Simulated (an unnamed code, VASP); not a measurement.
# ZrSeS: VASP beside the unnamed code

Wanted: the spread between two codes on one cell, functional and k mesh. Of the first pair: The structure shown is the start of the unnamed-code relaxation below; VASP solves that cell, so the two are compared at the walk's first step.

Calculated with the unnamed code; plane waves, with VASP 6.6.1 beside it; PBEsol.

**1. The structure**

The cell holds 3 atoms: 1 Zr, 1 S and 1 Se. Its edges and angles: a = 3.750 Å, b = 3.750 Å, c = 30.000 Å, α = 90.0°, β = 90.0°, γ = 120.0°. Vacuum lies along c. The height across the vacuum is the one that the program set for its solve, not the one typed.

**2. The unnamed code: relaxation, PBEsol**

The unnamed code runs on its PAW soft_1 files.

The two programs are compared at the cell with which this relaxation starts, whose forces are those of its first step.

Contents of input.yaml:

```yaml
crystal:
  lattice:
    - [3.75, 0.0, 0.0]
    - [-1.875, 3.2476, 0.0]
    - [0.0, 0.0, 20.0]
  atoms:
    - { symbol: Zr, position: [0.0, 0.0, 0.5] }
    - { symbol: S, position: [0.333333, 0.666667, 0.575] }
    - { symbol: Se, position: [0.666667, 0.333333, 0.42] }
  periodic: [true, true, false]
kpoints:
  mp_grid: { grid: [6, 6, 1] }
hamiltonian:
  xc: pbesol
  pseudopotentials: { kind: paw, paw: { folder: soft_1 }, xc_functional: pbe }
scf:
  occupations: { method: gaussian, width: 0.1 }
output:
  forces: true
  stress: true
  eigenvalues: true
relax:
  adjacent_minimum: "off"
  f_tol: 0.05
  max_steps: 80
  cell: { stress_2d_tol: 0.02 }
```

Command:

```sh
$ dft run input.yaml --threads 4 --pin off --max-ram 16384MiB --backend cpu --events-out ev --progress --plain --runs-dir out
```

Numbers of over 12 decimals in the logs are rounded to 6 here.

The program printed:

```text
Warning: crystal.periodic: the lattice vector that does not repeat stood 0.000° off the slab's normal, 20.000 Å along it as the deck builds it. The run solves the slab on a vector along the normal, 30.000 Å long, with every atom where it was (on the deck's vector they left 16.90 Å outside them, and the widest stretch free of ions among them is 1.60 Å). A fractional position that the run reports is one of the run's ce [...]
Warning: the atoms were moved onto the symmetric positions of the space group found under crystal.symmetry.tolerance 1.0e-5 (fractional; no operation is sought that the atoms, as they stand in a round, miss by more than twice it, and no atom is moved by as much as it), and the run uses the moved positions. Before a round's move an operation carried an atom to 3.75e-6 Å from where it should land, the largest such dist [...]
The last accepted step is kept in <dir> (removed where the run ends without a failure and the disk answers)
[...]
SCF iter   9: F=—  HF=-10442.082705 eV  |F-HF|=—  |Δ(HF+E_count)|=   7.67e-5  Δρ=1.94e-6  dr2=5.41e-8  ethr=3.88e-9  ⟨swp⟩=2.6  Hψ=226  notcnv=0
SCF iter  10: F=—  HF=-10442.082705 eV  |F-HF|=—  |Δ(HF+E_count)|=  4.11e-10  Δρ=7.61e-7  dr2=1.61e-9  ethr=1.59e-10  ⟨swp⟩=3.7  Hψ=318  notcnv=0
SCF iter  11: F=—  HF=-10442.082705 eV  |F-HF|=—  |Δ(HF+E_count)|=   1.86e-9  Δρ=2.16e-7  dr2=1.39e-10  ethr=4.72e-12  ⟨swp⟩=3.3  Hψ=308  notcnv=0
SCF iter  12: F=—  HF=-10442.082705 eV  |F-HF|=—  |Δ(HF+E_count)|=  6.51e-10  Δρ=1.08e-7  dr2=2.00e-10  ethr=1.00e-12  ⟨swp⟩=2.6  Hψ=227  notcnv=0
SCF iter  13: F=—  HF=-10442.082705 eV  |F-HF|=—  |Δ(HF+E_count)|=  1.82e-11  Δρ=3.62e-8  dr2=1.75e-11  ethr=1.00e-12  ⟨swp⟩=2.4  Hψ=199  notcnv=0
SCF iter  14: F=-10442.082705 eV  HF=-10442.082705 eV  |F-HF|=9.09e-12  |Δ(HF+E_count)|=  7.28e-11  Δρ=1.11e-8  dr2=1.43e-12  ethr=1.00e-12  ⟨swp⟩=11.9  Hψ=966  notcnv=0
the search or the solves at the SCF's close seem to have found levels that the self-consistency loop had missed (the run counts 1). By its estimate they hold under 1e-12 electrons; where the run keeps them, the occupations were computed again with them
SCF 3 converged in 14 iterations: F = -10442.082705 eV  dr2 = 1.43e-12
relax step   3: F+E_penalty+E_count = -10442.08270517 eV  Δ(F+E_penalty+E_count) = -9.848e-2 eV  max|allowed force component| = 1.103e-1 eV/Å  Δτ_max = 0.0655 Å  P = -0.441 N/m  Ω = 356.365 Å³  energy of the carried Pulay correction = +1.200e-4 eV  fix = [c, alpha, beta]  reactions: c -0.000 N/m  (14 SCF iters, accepted)
[...]
relax step   4: F+E_penalty+E_count = -10442.08393492 eV  Δ(F+E_penalty+E_count) = -1.230e-3 eV  max|allowed force component| = 2.769e-2 eV/Å  Δτ_max = 0.0075 Å  P = +0.005 N/m  Ω = 354.741 Å³  energy of the carried Pulay correction = +1.420e-4 eV  fix = [c, alpha, beta]  reactions: c +0.000 N/m  (6 SCF iters, dr2 threshold 3.00e-7 eV, accepted)
[...]
relax step   5: F+E_penalty+E_count = -10442.08377247 eV  Δ(F+E_penalty+E_count) = +1.625e-4 eV  max|allowed force component| = 2.750e-2 eV/Å  Δτ_max = 0.0000 Å  P = +0.005 N/m  Ω = 354.741 Å³  fix = [c, alpha, beta]  reactions: c +0.000 N/m  stress off target by 5.00e-3 N/m on what of the cell is left free  SCF on the basis re-selected at this cell (its energy is not comparable with the rows above)  (9 SCF iters)
basis re-selected at this cell: Δ(F+E_penalty+E_count) = +1.625e-4 eV, ΔP = +0.000 N/m vs the last step (what re-selecting the basis moved, of the pressure what is left beyond the Pulay correction that the steps carried, after the strain that the cell walked since its last selection, with what the two solves' SCF thresholds leave and, on support functions, any second-order correction that the steps lacked; it is no measure of the basis error at this ecutwfc). The dense FFT grid was sized anew with the basis: this SCF ran on 25×25×216 points, the steps before it on 27×27×216, so part of this shift can come from that change (see relax.cell in the input reference). [rest of the remark cut]
SCF converged after 9 iterations
Free energy (F): -10442.083772 eV
Harris-Foulkes:  -10442.083772 eV  (|F-HF|=6.55e-11)
Internal energy: -10442.083772 eV  (E = F + TS)
E sigma→0 (E₀):  -10442.083772 eV
Entropy (-TS):   -0.000001 eV (-0.000 meV/atom)
Fermi energy:    -5.505456 eV
--- Per-component energies (eV) ---
  E_band       = -1003.895524
  E_kinetic    = 532.450448
  E_local      = -57186.518775  (includes V_loc(G=0)·N_el)
  E_nonlocal   = -243.755894
  E_hartree    = 28271.732877
  E_xc         = -326.728746
  E_vxc        = -355.802176  (∫ρ·V_xc dr)
  E_paw        = -5587.920861  (= ΣΔE_a)
  E_vpaw       = -293.734395  (= ΣTr[D̂ρ^β])
  E_aug_tail   = -0.000396  (compensation charges beyond the density's cutoff)
  E_ewald      = 24097.421452
  E_core_change = 1.236122  (= ΣΔE_core)
  E_smearing   = -0.000001  (= −TS)
  E_closure    = -0.000000  (closes the sum)
  Σ components = -10442.083772   (vs F -10442.083772, Δ=0.00e0)
--- Forces (eV/Å), atoms counted from 1 ---
  atom   1  Zr     0.00000000    -0.00000000     0.00614142
  atom   2  S      0.00000000    -0.00000000     0.02135933
  atom   3  Se    -0.00000000     0.00000000    -0.02750106
  max |Σ_I F_I| component: 3.09e-7 eV/Å
--- 2D stress c σ (N/m, compression-positive) ---
        0.004996       0.000000      -0.000000
        0.000000       0.004996      -0.000000
       -0.000000      -0.000000       0.000000
  P = ½ c Tr σ = 0.0050 N/m
--- Band table (eV; the first three rows and the last of 7) ---
  k-point 0: bands = ["-54.9391", "-52.4474", "-52.4474", "-52.4394", "-52.4394", "-52.4346", "-33.0471", "-32.9021", "-32.9021", "-18.7682", "-17.6949", "-10.0095", "-8.7494", "-8.7494", "-7.0230", "-5.8058", "-5.8058", "-4.6149", "-4.6149", "-3.7943", "-0.9711"]
  k-point 1: bands = ["-54.9350", "-52.4472", "-52.4471", "-52.4394", "-52.4394", "-52.4345", "-33.0328", "-32.9659", "-32.9157", "-18.5028", "-17.7072", "-9.6801", "-9.2226", "-8.6211", "-7.4362", "-6.5622", "-6.4670", "-4.6217", "-3.8197", "-3.3630", "-1.8499"]
  k-point 2: bands = ["-54.9268", "-52.4468", "-52.4465", "-52.4393", "-52.4393", "-52.4343", "-33.0919", "-33.0026", "-32.9429", "-17.9985", "-17.6478", "-9.9023", "-9.1656", "-8.5936", "-8.5288", "-6.9597", "-6.8670", "-5.0317", "-3.1486", "-2.8908", "-1.1218"]
  k-point 6: bands = ["-54.9206", "-52.4469", "-52.4457", "-52.4395", "-52.4390", "-52.4341", "-33.0792", "-33.0689", "-32.9816", "-17.6655", "-17.5074", "-9.6243", "-9.3595", "-9.2890", "-8.0804", "-7.8703", "-7.8005", "-3.8624", "-3.3064", "-3.0425", "-1.1231"]
--- Relaxed structure (4 steps of the walk, 3 accepted, 1 SCFs on fresh bases) ---
  F+E_penalty+E_count = -10442.08377247 eV   max|allowed force component| = 2.750e-2 eV/Å   (the final SCF, on the basis selected at the relaxed cell)
  cell:  # Å, volume = 354.7409 Å³
    - [3.695130, 0.0, 0]
    - [-1.847565, 3.200076, 0]
    - [0, 0, 30.0]
  atoms:
    - { symbol: Zr, position: [0, 0, 0.334899] }
    - { symbol: S, position: [0.333333, 0.666667, 0.380993] }
    - { symbol: Se, position: [0.666667, 0.333333, 0.280775] }
```

Wall time 12 s (4 threads of Arm Neoverse V1, shared host); peak memory 0.63 GiB.

Reading the cycles: dr2 is the Hartree energy of the density residual (eV), the measure of convergence; HF is the Harris–Foulkes estimate of the energy, which meets the free energy F at convergence.

**3. VASP: single point, PBEsol, start cell, pair 1**

The same cell, functional, mesh and smearing now go to VASP, with its own data sets.

Lines of VASP's logs that name or quote its potential files are left out.

Contents of INCAR:

```
SYSTEM = ZrSeS
PREC = Accurate
ENCUT = 400
EDIFF = 1E-06
NELM = 120
ISMEAR = 0
SIGMA = 0.1
LREAL = .FALSE.
ALGO = Normal
GGA = PS
NBANDS = 18
LASPH = .TRUE.
LORBIT = 11
LWAVE = .FALSE.
LCHARG = .FALSE.
ISIF = 2
LDIPOL = .TRUE.
IDIPOL = 3
DIPOL = 0.5 0.5 0.332
LVHAR = .TRUE.
GGA_COMPAT = .FALSE.
EFERMI = MIDGAP
NELMDL = -8
KPAR = 2
```

Contents of POSCAR:

```
ZrSeS
1.0
    3.7500030000      0.0000000000      0.0000000000
   -1.8750010000      3.2475980000      0.0000000000
    0.0000000000      0.0000000000     30.0000000000
Zr S Se
1 1 1
Direct
    0.0000000000      0.0000000000      0.3333333333
    0.3333331931      0.6666665640      0.3833333333
    0.6666665402      0.3333334360      0.2800000000
```

Contents of KPOINTS:

```
Automatic mesh
0
Gamma
6 6 1
0 0 0
```

The projector-augmented-wave data sets are Zr_sv, S and Se (PBE family, release 64).

Command:

```sh
$ mpirun -np 2 vasp_std
```

The program printed:

```text
[banner, memory and clock lines left out]
running    2 mpi-ranks, on    1 nodes
 distrk:  each k-point on    1 cores,    2 groups
 distr:  one band on    1 cores,    1 groups

 POSCAR found type information on POSCAR ZrS Se
 POSCAR found :  3 types and       3 ions
|                                                                             |
|               ----> ADVICE to this user running VASP <----                  |
|                                                                             |
|     You enforced a specific xc type in the INCAR file but a different       |
|     [... a line on the potential file left out ...]
|     I HOPE YOU KNOW WHAT YOU ARE DOING!                                     |
|                                                                             |

 LDA part: xc-table for (Slater+PW92), standard interpolation
 POSCAR, INCAR and KPOINTS ok, starting setup
 FFT: planning ... GRIDC
 FFT: planning ... GRID_SOFT
 FFT: planning ... GRID
 WAVECAR not read
 entering main loop
       N       E                     dE             d eps       ncg     rms          rms(c)
DAV:   1     0.132858755451E+03    0.13286E+03   -0.91653E+03   332   0.788E+02
DAV:   2    -0.541749077951E+01   -0.13828E+03   -0.13523E+03   322   0.193E+02
DAV:   3    -0.231981400197E+02   -0.17781E+02   -0.17743E+02   478   0.599E+01
DAV:   4    -0.234902644022E+02   -0.29212E+00   -0.29155E+00   338   0.862E+00
DAV:   5    -0.235062005891E+02   -0.15936E-01   -0.15927E-01   432   0.146E+00
DAV:   6    -0.235063234498E+02   -0.12286E-03   -0.12283E-03   360   0.172E-01
DAV:   7    -0.235063272610E+02   -0.38112E-05   -0.38109E-05   400   0.234E-02
DAV:   8    -0.235063273278E+02   -0.66739E-07   -0.66643E-07   352   0.371E-03    0.137E+01
DAV:   9    -0.216155416026E+02    0.18908E+01   -0.63242E+00   280   0.138E+01    0.609E+00
DAV:  10    -0.215317898344E+02    0.83752E-01   -0.61260E-01   346   0.422E+00    0.233E+00
DAV:  11    -0.215268459690E+02    0.49439E-02   -0.77181E-02   320   0.161E+00    0.610E-01
DAV:  12    -0.215255837041E+02    0.12623E-02   -0.61809E-03   356   0.568E-01    0.331E-01
DAV:  13    -0.215246743080E+02    0.90940E-03   -0.19100E-03   360   0.311E-01    0.134E-01
DAV:  14    -0.215246722747E+02    0.20333E-05   -0.16936E-04   336   0.860E-02    0.378E-02
[...]
DAV:  19    -0.215249722278E+02   -0.68175E-04   -0.10536E-06   288   0.522E-03    0.497E-03
DAV:  20    -0.215250376373E+02   -0.65410E-04   -0.42862E-06   312   0.783E-03    0.211E-03
DAV:  21    -0.215250603316E+02   -0.22694E-04   -0.10843E-06   276   0.318E-03    0.134E-03
DAV:  22    -0.215250738003E+02   -0.13469E-04   -0.41180E-07   254   0.187E-03    0.602E-04
DAV:  23    -0.215250849872E+02   -0.11187E-04   -0.31289E-07   246   0.144E-03    0.417E-04
DAV:  24    -0.215250910267E+02   -0.60395E-05   -0.21156E-07   252   0.110E-03    0.311E-04
DAV:  25    -0.215250940138E+02   -0.29871E-05   -0.71409E-08   238   0.724E-04    0.225E-04
DAV:  26    -0.215250945554E+02   -0.54157E-06   -0.47858E-09   196   0.248E-04
   1 F= -.21525095E+02 E0= -.21525094E+02  d E =-.142656E-06
```

From OUTCAR (step 3):

```text
ion  position               nearest neighbor table
   1  0.000  0.000  0.333-   2 2.63   2 2.63   2 2.63   3 2.69   3 2.69   3 2.69
   2  0.333  0.667  0.383-   1 2.63   1 2.63   1 2.63
   3  0.667  0.333  0.280-   1 2.69   1 2.69   1 2.69

  LATTYP: Found a hexagonal cell.
 ALAT       =     3.7500030000
 C/A-ratio  =     7.9999936000

 Subroutine GETGRP returns: Found  6 space group operations
 (whereof  6 operations were pure point group operations)

The static configuration has the point symmetry C_3v.

 Found      7 irreducible k-points:

   k-points           NKPTS =      7   k-points in BZ     NKDIM =      7   number of bands    NBANDS=     18

   dimension x,y,z NGX =    24 NGY =   24 NGZ =  196
   dimension x,y,z NGXF=    48 NGYF=   48 NGZF=  392

   ENCUT  =  400.0 eV  29.40 Ry    5.42 a.u.   6.12  6.12 48.92*2*pi/ulx,y,z

   NELECT =      24.0000    total number of electrons

 k-points in reciprocal lattice and weights: Automatic mesh
   0.00000000  0.00000000  0.00000000       0.028
   0.16666667  0.00000000  0.00000000       0.167
   0.33333333  0.00000000  0.00000000       0.167
   0.50000000  0.00000000  0.00000000       0.083
   0.16666667  0.16666667  0.00000000       0.167
   0.33333333  0.16666667  0.00000000       0.333
   0.33333333  0.33333333  0.00000000       0.056

 dipolmoment           0.000000      0.000000      0.023486 electrons x Angstroem

 average (electrostatic) potential at core
       1 -87.9645       2 -94.5369       3 -61.0936

 E-fermi :  -3.6223

 k-point     1 :       0.0000    0.0000    0.0000
  band No.  band energies     occupation
    ...
      8      -6.4314      2.00000
      9      -6.4314      2.00000
     10      -4.9829      2.00000
     11      -3.9494      2.00000
     12      -3.9494      2.00000
     13      -2.6477      0.00000
     14      -2.6477      0.00000
     15      -2.0139      0.00000
     16       0.6810      0.00000
     17       0.6810      0.00000
    ...

 k-point     2 :       0.1667    0.0000    0.0000
  band No.  band energies     occupation
    ...
      8      -6.9231      2.00000
      9      -6.3133      2.00000
     10      -5.4548      2.00000
     11      -4.5841      2.00000
     12      -4.5525      2.00000
     13      -2.6936      0.00000
     14      -1.9406      0.00000
     15      -1.5670      0.00000
     16      -0.0956      0.00000
     17       0.5803      0.00000
    ...

 k-point     3 :       0.3333    0.0000    0.0000
  band No.  band energies     occupation
    ...
      8      -7.0662      2.00000
      9      -6.4885      2.00000
     10      -6.2530      2.00000
     11      -4.9885      2.00000
     12      -4.9418      2.00000
     13      -3.1115      0.00000
     14      -1.3072      0.00000
     15      -1.0444      0.00000
     16       0.5755      0.00000
     17       0.7770      0.00000
    ...

  Total       -2.0969795     -2.0969797     -2.0283973     -0.0000003     -0.0000000     -0.0000000
  in kB       -9.1958025     -9.1958033     -8.8950516     -0.0000014     -0.0000000     -0.0000000
  external PRESSURE =      -9.0955525 kB  Pullay stress =       0.0000000 kB

  energy-cutoff  :      400.00
  volume of cell :      365.36
      direct lattice vectors                 reciprocal lattice vectors
     3.750003000  0.000000000  0.000000000     0.266666453  0.153959901  0.000000000
    -1.875001000  3.247598000  0.000000000     0.000000000  0.307919884  0.000000000
     0.000000000  0.000000000 30.000000000     0.000000000  0.000000000  0.033333333

 POSITION                                       TOTAL-FORCE (eV/Angst)
 -----------------------------------------------------------------------------------
      0.00000      0.00000     10.00000         0.000000     -0.000000      0.981009
     -0.00000      2.16506     11.50000        -0.000000     -0.000000     -1.146806
      1.87500      1.08253      8.40000        -0.000000      0.000000      0.165797
 -----------------------------------------------------------------------------------
    total drift:                                0.000415      0.000055     -0.000542

  FREE ENERGIE OF THE ION-ELECTRON SYSTEM (eV)
  ---------------------------------------------------
  free  energy   TOTEN  =       -21.5250945554 eV

  energy  without entropy=      -21.5250944127  energy(sigma->0) =      -21.52509448

 vacuum level on the upper side and lower side of the slab         2.230         1.881

 total charge
# of ion       s       p       d       tot
------------------------------------------
    1        2.168   6.006   1.413   9.587
    2        1.339   2.353   0.000   3.692
    3        1.463   2.396   0.027   3.885
--------------------------------------------------
tot          4.970  10.755   1.440  17.165

[... 3 further parts left out ...]
```

The run ends at a pressure of -0.91 GPa, with forces up to 1.1 eV/Å.

**4. Side by side**

Known differences besides the potentials themselves: the unnamed code cuts the interaction across the vacuum, VASP repeats the sheet with a dipole correction (LDIPOL); the data sets hold 34 valence electrons in the unnamed code (on its PAW soft_1 files) and 24 in VASP; the unnamed code makes its cores anew for this functional, VASP keeps those of its PBE data sets; the unnamed code takes its cutoff from its data sets, VASP runs at 400 eV. Total energies have different zeros and are not compared.

Forces (eV/Å; atoms numbered as in POSCAR):

| atom | unnamed code x, y, z | VASP x, y, z |
| --- | --- | --- |
| Zr1 | 0.000, 0.000, 0.972 | 0.000, 0.000, 0.981 |
| S2 | 0.000, 0.000, -1.163 | 0.000, 0.000, -1.147 |
| Se3 | 0.000, 0.000, 0.191 | 0.000, 0.000, 0.166 |

The forces differ by 11 meV/Å r.m.s., which is 2.1 % of the r.m.s. force of 0.506 eV/Å (both taken over all components). Where the cell holds vacuum, a pressure given here is an average over it and none of the material.

**5. The unnamed code: relaxation, PBEsol**

This run makes the geometry at which the two programs are then compared.

The structure compared here is the end of the unnamed-code relaxation.

This is the run of step 2 again, met here at its other cell.

**6. VASP: single point, PBEsol, relaxed cell, pair 2**

The same cell, functional, mesh and smearing now go to VASP, with its own data sets.

INCAR is that of step 3.

Contents of POSCAR:

```
ZrSeS
1.0
    3.6951295221      0.0000000000      0.0000000000
   -1.8475647610      3.2000760364      0.0000000000
    0.0000000000      0.0000000000     30.0000000000
Zr S Se
1 1 1
Direct
    0.0000000000      0.0000000000      0.3348986499
    0.3333333333      0.6666666667      0.3809929149
    0.6666666667      0.3333333333      0.2807751019
```

KPOINTS is that of step 3.

Command:

```sh
$ mpirun -np 2 vasp_std
```

The program printed:

```text
[banner, memory and clock lines left out]
running    2 mpi-ranks, on    1 nodes
[...]
[... a notice as in an earlier step ...]

 LDA part: xc-table for (Slater+PW92), standard interpolation
 POSCAR, INCAR and KPOINTS ok, starting setup
[...]
entering main loop
       N       E                     dE             d eps       ncg     rms          rms(c)
DAV:   1     0.132884238900E+03    0.13288E+03   -0.91172E+03   340   0.785E+02
DAV:   2    -0.638039080980E+01   -0.13926E+03   -0.13673E+03   358   0.194E+02
DAV:   3    -0.231323911082E+02   -0.16752E+02   -0.16722E+02   446   0.594E+01
DAV:   4    -0.234208949298E+02   -0.28850E+00   -0.28798E+00   368   0.795E+00
[...]
DAV:  24    -0.216213387606E+02   -0.32481E-05   -0.60674E-08   240   0.786E-04    0.259E-04
DAV:  25    -0.216213434386E+02   -0.46780E-05   -0.16712E-07   248   0.926E-04    0.288E-04
DAV:  26    -0.216213443185E+02   -0.87989E-06   -0.13861E-08   224   0.371E-04
   1 F= -.21621344E+02 E0= -.21621344E+02  d E =-.820701E-06
```

Hardware: 2 MPI ranks of AMD EPYC 7R43 (Zen 3), shared host.

From OUTCAR (step 6):

```text
  Total        0.0219545      0.0219545      0.1014339      0.0000000      0.0000000     -0.0000000
  in kB        0.0991567      0.0991567      0.4581233      0.0000000      0.0000000     -0.0000000
  external PRESSURE =       0.2188123 kB  Pullay stress =       0.0000000 kB

 POSITION                                       TOTAL-FORCE (eV/Angst)
 -----------------------------------------------------------------------------------
      0.00000      0.00000     10.04696         0.000000      0.000000      0.011918
     -0.00000      2.13338     11.42979         0.000000      0.000000      0.042191
      1.84756      1.06669      8.42325        -0.000000      0.000000     -0.054110
 -----------------------------------------------------------------------------------
    total drift:                               -0.000000     -0.000000     -0.000055

  FREE ENERGIE OF THE ION-ELECTRON SYSTEM (eV)
  ---------------------------------------------------
  free  energy   TOTEN  =       -21.6213443185 eV

  energy  without entropy=      -21.6213434978  energy(sigma->0) =      -21.62134391

[... 1 part as in an earlier step ...]

[... 2 further parts left out ...]
[key lines of the parts left out:]
E-fermi :  -3.4068
```

The run ends at a pressure of 0.02 GPa, with forces up to 0.054 eV/Å.

[end of part 1 of 2]

[Lines on the potential files, build, host, timing and source positions are cut from VASP's logs without a mark.]

[Logs are printed without paths, hosts, clocks, repeated set-up lines and the standing remarks that a program may print on its own settings, such as how far it seeks lower states.]

[Hosts, paths, dates, database ids (printed as entryN), source tags and the programs' standing remarks are cut or masked in the printed files.]

[VASP runs that did not converge can be left out without a line of their own.]
